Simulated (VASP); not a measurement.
# BaReO3 (Pm-3m) in VASP: further runs, part 2 of 2

VASP 6.6.1. Earlier steps stand in the parts before.

### Step 3. Single point, PBEsol

This run uses another cell than the first one, of 12.55 Å³/atom.

Input file INCAR:

```
SYSTEM = BaReO3
PREC     = Accurate       ! precision mode
ENCUT    = 600            ! plane-wave cutoff, eV
EDIFF    = 1E-6           ! SCF threshold, eV
ISMEAR   = -1             ! smearing method
SIGMA    = 0.1            ! smearing width, eV
LREAL    = .FALSE.        ! projectors in reciprocal space
LASPH    = .TRUE.         ! aspherical terms in the spheres
NELM     = 120            ! most SCF steps
ALGO     = Normal         ! electronic algorithm
ISIF     = 2              ! what is computed and relaxed
LWAVE    = .FALSE.        ! write WAVECAR
LCHARG   = .FALSE.        ! write CHGCAR
GGA      = PS             ! functional
NBANDS   = 26             ! bands
GGA_COMPAT= .FALSE.
```

Input file KPOINTS:

```
regular mesh
0
G
  6 6 6
  0 0 0
```

Input file POSCAR:

```
BaReO3
1.0
    3.9734302261      0.0000000000      0.0000000000
    0.0000000000      3.9734302261      0.0000000000
    0.0000000000      0.0000000000      3.9734302261
Ba Re O
1 1 3
Direct
    0.0000000000      0.0000000000      0.0000000000
    0.5000000000      0.5000000000      0.5000000000
    0.5000000000      0.5000000000      0.0000000000
    0.0000000000      0.5000000000      0.5000000000
    0.5000000000      0.0000000000      0.5000000000
```

Potentials or basis: VASP PAW PBE potentials, release 64 (Ba_sv, Re, O).

Run with:

```console
> cat potpaw_PBE.64/Ba_sv/POTCAR potpaw_PBE.64/Re/POTCAR potpaw_PBE.64/O/POTCAR > POTCAR
> mpirun -np 1 vasp_std > vasp.out
```

It took 87 s on 1 thread of Intel Xeon 8259CL, shared host; peak memory 0.2 GiB.

Results (log left out):

```
Free energy            : -41.3134 eV
Pressure               : 7.5 GPa
Band gap on the k mesh : zero (an odd number of electrons rules out a gap without spin polarisation)
```

Levels at points of the mesh, in eV from the Fermi level:
| k point | band 13 | band 14 | band 15 | band 16 | band 17 | band 18 | band 19 | band 20 | band 21 | band 22 |
| --- | --- | --- | --- | --- | --- | --- | --- | --- | --- | --- |
| (0.00, 0.00, 0.00) | -4.68 | -3.80 | -3.80 | -3.80 | -2.68 | -2.68 | -2.68 | 1.39 | 1.39 | 1.70 |
| (0.50, 0.00, 0.00) | -5.54 | -5.53 | -4.44 | -4.44 | -2.47 | 0.34 | 0.34 | 1.40 | 3.70 | 3.82 |
| (0.50, 0.50, 0.00) | -5.50 | -4.37 | -4.37 | -3.60 | 0.37 | 0.37 | 1.15 | 2.32 | 4.68 | 5.10 |
| (0.50, 0.50, 0.50) | -6.47 | -3.51 | -3.51 | -3.51 | 1.57 | 1.57 | 1.57 | 3.34 | 3.34 | 3.34 |

Caveat: the cell stands under pressure; the PAW data sets were made with another functional, which shifts forces and pressure a little; spin-orbit coupling is left out, which moves the levels of the heavy elements; an odd number of electrons without spin polarisation forces a metal; a magnetic or distorted state may lie lower.

### Step 4. Single point, PBEsol

Input file INCAR:

```
ALGO     = Normal         # electronic algorithm
EDIFF    = 1E-6           # SCF threshold, eV
ENCUT    = 600            # plane-wave cutoff, eV
GGA      = PS             # functional
GGA_COMPAT= F            
ISIF     = 2              # what is computed and relaxed
ISMEAR   = -1             # smearing method
LASPH    = T              # aspherical terms in the spheres
LCHARG   = T              # write CHGCAR
LELF     = T              # ELF
LREAL    = F              # projectors in reciprocal space
LVHAR    = T            
LWAVE    = F              # write WAVECAR
NBANDS   = 26             # bands
NELM     = 120            # most SCF steps
PREC     = Accurate       # precision mode
SIGMA    = 0.1            # smearing width, eV
```

Input file KPOINTS:

```
k-points
0
Gamma
  6 6 6
```

Edit POSCAR of step 3 so:

```diff
@@ -2,5 +2,5 @@
 1.0
-    3.9734302261      0.0000000000      0.0000000000
-    0.0000000000      3.9734302261      0.0000000000
-    0.0000000000      0.0000000000      3.9734302261
+    3.9934983959      0.0000000000      0.0000000000
+    0.0000000000      3.9934983959      0.0000000000
+    0.0000000000      0.0000000000      3.9934983959
 Ba Re O
```

Run with:

```console
> cat potpaw_PBE.64/Ba_sv/POTCAR potpaw_PBE.64/Re/POTCAR potpaw_PBE.64/O/POTCAR > POTCAR
> mpirun -np 1 vasp_std > vasp.out
```

Wall time 97 s (1 thread of Intel Xeon 8259CL, shared host); peak memory 0.2 GiB.

It converged, with:

```yaml
Free_energy: -41.3492 eV
Pressure: 3.9 GPa
Band_gap_on_the_k_mesh: zero (an odd number of electrons rules out a gap without spin polarisation)
```

Levels at points of the mesh, in eV from the Fermi level:
```tsv
k point	band 13	band 14	band 15	band 16	band 17	band 18	band 19	band 20	band 21	band 22
(0.00, 0.00, 0.00)	-4.58	-3.74	-3.74	-3.74	-2.62	-2.62	-2.62	1.32	1.32	1.75
(0.50, 0.00, 0.00)	-5.45	-5.41	-4.36	-4.36	-2.42	0.33	0.33	1.33	3.57	3.83
(0.50, 0.50, 0.00)	-5.43	-4.31	-4.31	-3.52	0.36	0.36	1.13	2.22	4.66	5.08
(0.50, 0.50, 0.50)	-6.40	-3.44	-3.44	-3.44	1.53	1.53	1.53	3.34	3.34	3.34
```

Caveat: the cell stands under pressure; the PAW data sets were made with another functional, which shifts forces and pressure a little; spin-orbit coupling is left out, which moves the levels of the heavy elements; an odd number of electrons without spin polarisation forces a metal; a magnetic or distorted state may lie lower.

### Step 5. Single point, PBEsol

This run uses another cell than the first one, of 12.93 Å³/atom.

Input file INCAR:

```
PREC = Accurate ; ENCUT = 600
EDIFF = 1E-6 ; ISMEAR = -1
SIGMA = 0.1 ; LREAL = F
LASPH = T ; NELM = 120
ALGO = Normal ; ISIF = 2
LWAVE = F ; LCHARG = F
GGA = PS ; NBANDS = 26
GGA_COMPAT = F
```

Input file KPOINTS:

```
regular mesh
0
Gamma
  6 6 6
```

Edit POSCAR of step 4 so:

```diff
@@ -2,5 +2,5 @@
 1.0
-    3.9934983959      0.0000000000      0.0000000000
-    0.0000000000      3.9934983959      0.0000000000
-    0.0000000000      0.0000000000      3.9934983959
+    4.0133668742      0.0000000000      0.0000000000
+    0.0000000000      4.0133668742      0.0000000000
+    0.0000000000      0.0000000000      4.0133668742
 Ba Re O
```

Run with:

```console
> cat potpaw_PBE.64/Ba_sv/POTCAR potpaw_PBE.64/Re/POTCAR potpaw_PBE.64/O/POTCAR > POTCAR
> mpirun -np 1 vasp_std > vasp.out
```

It took 1.8 min on 1 thread of Intel Xeon 8259CL, shared host; peak memory 0.2 GiB.

The run converged. Its results:

```yaml
Free_energy: -41.3647 eV
Pressure: 0.7 GPa
Band_gap_on_the_k_mesh: zero (an odd number of electrons rules out a gap without spin polarisation)
```

Levels at points of the mesh, in eV from the Fermi level:
| k point | band 14 | band 15 | band 16 | band 17 | band 18 | band 19 | band 20 | band 21 |
| --- | --- | --- | --- | --- | --- | --- | --- | --- |
| (0.00, 0.00, 0.00) | -3.68 | -3.68 | -3.68 | -2.57 | -2.57 | -2.57 | 1.25 | 1.25 |
| (0.50, 0.00, 0.00) | -5.29 | -4.28 | -4.28 | -2.37 | 0.32 | 0.32 | 1.26 | 3.45 |
| (0.50, 0.50, 0.00) | -4.24 | -4.24 | -3.45 | 0.34 | 0.34 | 1.10 | 2.13 | 4.65 |
| (0.50, 0.50, 0.50) | -3.36 | -3.36 | -3.36 | 1.49 | 1.49 | 1.49 | 3.34 | 3.34 |

Caveat: the PAW data sets were made with another functional, which shifts forces and pressure a little; spin-orbit coupling is left out, which moves the levels of the heavy elements; an odd number of electrons without spin polarisation forces a metal; a magnetic or distorted state may lie lower.

### Step 6. Relaxation of cell and atoms, PBEsol

This run uses another cell than the first one, of 13.38 Å³/atom.

Input file INCAR:

```
  ALGO = Normal
  EDIFF = 1E-7
  EDIFFG = -0.01
  ENCUT = 600
  GGA = PS
  GGA_COMPAT = False
  IBRION = 2
  ISIF = 3
  ISMEAR = -1
  LASPH = True
  LCHARG = False
  LREAL = False
  LWAVE = False
  NELM = 120
  NELMIN = 4
  NSW = 80
  PREC = Accurate
  SIGMA = 0.1
```

Input file KPOINTS:

```
k-points
0
Gamma
  6 6 6
```

Edit POSCAR of step 5 so:

```diff
@@ -2,5 +2,5 @@
 1.0
-    4.0133668742      0.0000000000      0.0000000000
-    0.0000000000      4.0133668742      0.0000000000
-    0.0000000000      0.0000000000      4.0133668742
+    4.0600000000      0.0000000000      0.0000000000
+    0.0000000000      4.0600000000      0.0000000000
+    0.0000000000      0.0000000000      4.0600000000
 Ba Re O
```

Potentials or basis: VASP PAW PBE potentials, release 64 (Ba_sv, Re, O).

Run with:

```console
> cat potpaw_PBE.64/Ba_sv/POTCAR potpaw_PBE.64/Re/POTCAR potpaw_PBE.64/O/POTCAR > POTCAR
> mpirun -np 1 vasp_std > vasp.out
```

Wall time 3.1 min (1 thread of Intel Xeon 8259CL, shared host); peak memory 0.21 GiB.

It converged, with:

```
Free energy                           : -41.3695 eV
Relaxed volume                        : 12.97 Å³/atom
Relaxed cell                          : a = 4.018 Å, b = 4.018 Å, c = 4.018 Å, α = 90.00°, β = 90.00°, γ = 90.00°
Space group after relaxing (to 0.1 Å) : Pm-3m (No. 221)
Energy gained by relaxing             : 8.3 meV/atom
Ionic steps                           : 3
Pressure after relaxing               : -0.1 GPa
Band gap on the k mesh                : zero (an odd number of electrons rules out a gap without spin polarisation)
```

Step by step:
```
step  energy change (eV)  largest force (eV/Å)  pressure (GPa)  volume (Å³)
   1              0.0000                0.0000           -6.18        66.92
   2              0.0439                0.0000           10.26        62.05
   3             -0.0415                0.0000           -0.07        64.86
```

Final structure:
```cif
data_structure
_symmetry_space_group_name_H-M 'P 1'
_symmetry_Int_Tables_number 1
_cell_length_a 4.0178
_cell_length_b 4.0178
_cell_length_c 4.0178
_cell_angle_alpha 90.000
_cell_angle_beta 90.000
_cell_angle_gamma 90.000
_cell_volume 64.86
loop_
_atom_site_label
_atom_site_type_symbol
_atom_site_fract_x
_atom_site_fract_y
_atom_site_fract_z
_atom_site_occupancy
Ba1 Ba 0.00000 0.00000 0.00000 1
Re1 Re 0.50000 0.50000 0.50000 1
O1 O 0.50000 0.50000 0.00000 1
O2 O 0.00000 0.50000 0.50000 1
O3 O 0.50000 0.00000 0.50000 1
```

Levels at points of the mesh, in eV from the Fermi level:
```csv
k point,band 13,band 14,band 15,band 16,band 17,band 18,band 19,band 20,band 21
"(0.00, 0.00, 0.00)",-4.46,-3.67,-3.67,-3.67,-2.55,-2.55,-2.55,1.23,1.23
"(0.50, 0.00, 0.00)",-5.34,-5.26,-4.27,-4.27,-2.36,0.32,0.32,1.25,3.42
"(0.50, 0.50, 0.00)",-5.35,-4.23,-4.23,-3.43,0.34,0.34,1.10,2.11,4.64
"(0.50, 0.50, 0.50)",-6.32,-3.35,-3.35,-3.35,1.48,1.48,1.48,3.34,3.34
```

Caveat: the PAW data sets were made with another functional, which shifts forces and pressure a little; spin-orbit coupling is left out, which moves the levels of the heavy elements; an odd number of electrons without spin polarisation forces a metal; a magnetic or distorted state may lie lower.

### Step 7. Overview

```csv
task,cell,gap on the mesh (eV),pressure (GPa)
single point,"a = 3.993 Å, 5 atoms",none,3.9
single point,"a = 3.973 Å, 5 atoms",none,7.5
single point,"a = 4.013 Å, 5 atoms",none,0.7
relaxation of cell and atoms,"relaxed from a = 4.060 Å, 5 atoms",none,-0.1
```

Alike in all rows: level PBEsol; potentials or basis VASP PAW PBE potentials, release 64 (Ba_sv, Re, O); no spin polarisation; k mesh 6 × 6 × 6; cutoff (eV) 600; smearing fermi-dirac 0.1 eV.

Caveats: the PAW data sets were made with another functional, which shifts forces and pressure a little; spin-orbit coupling is left out, which moves the levels of the heavy elements; an odd number of electrons without spin polarisation forces a metal; a magnetic or distorted state may lie lower; the cell stands under pressure (at least some runs).

Absolute energies hang on the potentials; compare differences alone.
